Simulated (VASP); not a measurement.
Level of theory: PBE GGA with D3 dispersion (Becke-Johnson damping), VASP's PBE PAW potentials (set 64) (plane waves; VASP).

A VASP calculation is set up with these files.

### KPOINTS
```
Automatic mesh
0
Gamma
4 4 1
0 0 0
```

### INCAR
```
SYSTEM = WSe2 on Co
PREC = Normal
ENCUT = 350
EDIFF = 1E-6
NELM = 100
ALGO = Normal
LREAL = Auto
LASPH = .TRUE.
ISMEAR = 1
SIGMA = 0.1
GGA = PE
IVDW = 12
LMAXMIX = 6
ISPIN = 2
MAGMOM = 1.7 1.7 1.7 1.7 1.7 1.7 1.7 1.7 1.7 1.7 1.7 1.7 1.7 1.7 1.7 1.7 1.7 1.7 1.7 1.7 1.7 1.7 1.7 1.7 1.7 1.7 1.7 1.7 0.0 0.0 0.0 0.0 0.0 0.0 0.0 0.0 0.0 0.0 0.0 0.0
LORBIT = 11
LWAVE = .FALSE.
LCHARG = .FALSE.
NELMIN = 4
LDIPOL = .TRUE.
IDIPOL = 3
DIPOL = 0.5 0.5 0.5
SYMPREC = 1E-4
LVHAR = .TRUE.
```

POSCAR:
```
WSe2 on Co
1
    6.5600000000     0.0000000000     0.0000000000
   -3.2800000000     5.6811260000     0.0000000000
    0.0000000000     0.0000000000    27.3486800000
Co W Se
28 4 8
Direct
  0.2384335934   0.0477343656   0.2839802424
  0.2368908149   0.0499931686   0.4307731138
  0.1895882855   0.2380589146   0.3550510199
  0.1858437321   0.2455350511   0.5019015304
  0.3814436866   0.4766948332   0.2837879624
  0.3808464357   0.4748799113   0.4295020875
  0.3333330000   0.6666670000   0.3554627560
  0.3333330000   0.6666670000   0.4983914705
  0.5233051668   0.9047488534   0.2837879624
  0.5251200887   0.9059665244   0.4295020875
  0.4757962829   0.0947145698   0.3551314201
  0.4802948800   0.1005257012   0.4999957487
  0.6666670000   0.3333330000   0.2836656199
  0.6666670000   0.3333330000   0.4291121971
  0.6189182870   0.5242037171   0.3551314201
  0.6202308212   0.5197051200   0.4999957487
  0.8093007722   0.7615664066   0.2839802424
  0.8131023538   0.7631091851   0.4307731138
  0.7619410854   0.9515293709   0.3550510199
  0.7544649489   0.9403086810   0.5019015304
  0.9522656344   0.1906992278   0.2839802424
  0.9500068314   0.1868976462   0.4307731138
  0.9052854302   0.3810817130   0.3551314201
  0.8994742988   0.3797691788   0.4999957487
  0.0952511466   0.6185563134   0.2837879624
  0.0940334756   0.6191535643   0.4295020875
  0.0484706291   0.8104117145   0.3550510199
  0.0596913190   0.8141562679   0.5019015304
  0.3344228396   0.1660360248   0.6501712263
  0.3333330000   0.6666670000   0.6486375763
  0.8339639752   0.1683878148   0.6501712263
  0.8316121852   0.6655771604   0.6501712263
  0.1694234920   0.3353406159   0.7108834960
  0.1660802651   0.3282290113   0.5874995075
  0.1659181239   0.8305765080   0.7108834960
  0.1621497462   0.8339197349   0.5874995075
  0.6666670000   0.3333330000   0.7120763501
  0.6666670000   0.3333330000   0.5860359648
  0.6646593841   0.8340818761   0.7108834960
  0.6717709887   0.8378502538   0.5874995075
```

POTCAR, in this order: Co W Se (PBE.64 set). Program: vasp_std. Read from the step before: WAVECAR.

Output of the run:

**OSZICAR**
```
       N       E                     dE             d eps       ncg     rms          rms(c)
DAV:   1    -0.274708246194E+03   -0.27471E+03   -0.32943E-04  4230   0.156E-01    0.151E-01
DAV:   2    -0.274754401327E+03   -0.46155E-01   -0.87429E-02  5160   0.275E+00    0.256E+00
DAV:   3    -0.274706473198E+03    0.47928E-01   -0.81141E-02  4912   0.250E+00    0.109E-01
DAV:   4    -0.274707966189E+03   -0.14930E-02   -0.49236E-04  4716   0.184E-01    0.118E-01
DAV:   5    -0.274708074875E+03   -0.10869E-03   -0.23056E-04  4708   0.147E-01    0.588E-02
DAV:   6    -0.274708061222E+03    0.13653E-04   -0.91397E-05  4100   0.781E-02    0.324E-02
DAV:   7    -0.274708055320E+03    0.59021E-05   -0.16894E-05  4000   0.360E-02    0.822E-03
DAV:   8    -0.274708056095E+03   -0.77549E-06   -0.62336E-06  3646   0.138E-02
   1 F= -.28986932E+03 E0= -.28986881E+03  d E =-.153637E-02  mag=    46.9857
```

**OUTCAR**
```
------------------------ aborting loop because EDIFF is reached ----------------------------------------
 Edisp (eV)  -15.16127
  FORCE on cell =-STRESS in cart. coord.  units (eV):
  Direction    XX          YY          ZZ          XY          YZ          ZX
  --------------------------------------------------------------------------------------
  Total     -11.37781   -11.37781    -2.55849    -0.00003     0.00000     0.00000
  in kB     -17.88524   -17.88523    -4.02179    -0.00005     0.00000     0.00000
  external pressure =      -13.26 kB  Pullay stress =        0.00 kB
  volume of cell :     1019.24
      direct lattice vectors                 reciprocal lattice vectors
     6.560000000  0.000000000  0.000000000     0.152439024  0.088010722  0.000000000
    -3.280000000  5.681126000  0.000000000     0.000000000  0.176021444  0.000000000
     0.000000000  0.000000000 27.348680000     0.000000000  0.000000000  0.036564836
 POSITION                                       TOTAL-FORCE (eV/Angst)
 -----------------------------------------------------------------------------------
      1.40756      0.27118      7.76648        -0.024314      0.003870      0.022251
      1.39003      0.28402     11.78108         0.054070     -0.024653     -0.048019
      0.46287      1.35244      9.71018         0.024564     -0.004910      0.000418
      0.41378      1.39492     13.72634         0.139045     -0.072094     -0.006030
      0.93871      2.70816      7.76123        -0.012289     -0.023365      0.071701
      0.94075      2.69785     11.74632        -0.004986      0.031330      0.004632
     -0.00000      3.78742      9.72144         0.000000      0.000000     -0.079325
     -0.00000      3.78742     13.63035         0.000000      0.000000      0.116786
      0.46531      5.13999      7.76123         0.026379      0.001040      0.071701
      0.47322      5.14691     11.74632        -0.024640     -0.019983      0.004632
      2.81056      0.53809      9.71238        -0.012677      0.015274     -0.038323
      2.82101      0.57110     13.67422         0.041053     -0.061132      0.020971
      3.28000      1.89371      7.75788         0.000000      0.000000      0.087678
      3.28000      1.89371     11.73565         0.000000      0.000000      0.005155
      2.34072      2.97807      9.71238         0.019566      0.003342     -0.038323
      2.36408      2.95251     13.67422        -0.073469     -0.004986      0.020971
      2.81108      4.32655      7.76648         0.015509      0.019121      0.022251
      2.83095      4.33532     11.78108        -0.048385     -0.034499     -0.048019
      1.87732      5.40576      9.71018        -0.008030      0.023729      0.000418
      1.86508      5.34201     13.72634        -0.007087      0.156464     -0.006030
      5.62137      1.08339      7.76648         0.008805     -0.022992      0.022251
      5.61902      1.06179     11.78108        -0.005685      0.059152     -0.048019
      4.68872      2.16497      9.71238        -0.006889     -0.018616     -0.038323
      4.65491      2.15752     13.67422         0.032416      0.066119      0.020971
     -1.40402      3.51410      7.76123        -0.014091      0.022325      0.071701
     -1.41396      3.51749     11.74632         0.029626     -0.011347      0.004632
     -2.34018      4.60405      9.71018        -0.016535     -0.018818      0.000418
     -2.27886      4.62532     13.72634        -0.131958     -0.084370     -0.006030
      1.64922      0.94327     17.78132         0.107882      0.031959     -0.159438
     -0.00000      3.78742     17.73938         0.000000      0.000000     -0.054843
      4.91849      0.95663     17.78132        -0.081618      0.077449     -0.159438
      3.27228      3.78123     17.78132        -0.026264     -0.109408     -0.159438
      0.01150      1.90511     19.44173        -0.066521     -0.063965      0.046805
      0.01290      1.86471     16.06734         0.011027      0.061219      0.040632
     -1.63587      4.71861     19.44173        -0.022134      0.089592      0.046805
     -1.67155      4.73760     16.06734         0.047504     -0.040159      0.040632
      3.28000      1.89371     19.47435         0.000000      0.000000     -0.094191
      3.28000      1.89371     16.02731         0.000000      0.000000      0.151937
      1.62438      4.73852     19.44173         0.088656     -0.025627      0.046805
      1.65867      4.75993     16.06734        -0.058531     -0.021060      0.040632
 -----------------------------------------------------------------------------------
    total drift:                               -0.009224      0.005539     -0.166197
  FREE ENERGIE OF THE ION-ELECTRON SYSTEM (eV)
  ---------------------------------------------------
  free  energy   TOTEN  =      -289.8693247230 eV

  energy  without entropy=     -289.8677883534  energy(sigma->0) =     -289.86881260

 total charge

# of ion       s       p       d       tot
------------------------------------------
    1        0.493   0.423   7.238   8.154
    2        0.497   0.544   7.262   8.304
    3        0.496   0.538   7.268   8.302
    4        0.479   0.488   7.297   8.264
    5        0.492   0.422   7.235   8.149
    6        0.498   0.546   7.269   8.313
    7        0.498   0.541   7.269   8.307
    8        0.499   0.452   7.284   8.236
    9        0.492   0.422   7.235   8.149
   10        0.498   0.546   7.269   8.313
   11        0.496   0.539   7.268   8.302
   12        0.487   0.456   7.292   8.235
   13        0.493   0.421   7.235   8.148
   14        0.504   0.553   7.274   8.331
   15        0.496   0.539   7.268   8.302
   16        0.487   0.456   7.292   8.235
   17        0.493   0.423   7.238   8.154
   18        0.497   0.544   7.262   8.304
   19        0.496   0.538   7.268   8.302
   20        0.479   0.488   7.297   8.264
   21        0.493   0.423   7.238   8.154
   22        0.497   0.544   7.262   8.304
   23        0.496   0.539   7.268   8.302
   24        0.487   0.456   7.292   8.235
   25        0.492   0.422   7.235   8.149
   26        0.498   0.546   7.269   8.313
   27        0.496   0.538   7.268   8.302
   28        0.479   0.488   7.297   8.264
   29        0.530   0.604   4.211   5.345
   30        0.526   0.603   4.210   5.339
   31        0.530   0.604   4.211   5.345
   32        0.530   0.604   4.211   5.345
   33        1.475   2.348   0.071   3.893
   34        1.466   2.339   0.101   3.906
   35        1.475   2.348   0.071   3.893
   36        1.466   2.339   0.101   3.906
   37        1.475   2.347   0.069   3.890
   38        1.467   2.323   0.090   3.879
   39        1.475   2.348   0.071   3.893
   40        1.466   2.339   0.101   3.906
--------------------------------------------------
tot         27.691  34.976 220.967 283.635

...
```
(Selected blocks of OUTCAR.)

This is a static run at fixed atoms and cell, and its electronic loop converged. The geometry is not fully relaxed: forces of up to about 0.2 eV/Å remain.  The moments were started parallel, and other spin orders were not tried in this run.

The cell is a stack of two materials, a WSe2 monolayer and a four-layer Co slab, strained to share one in-plane lattice.
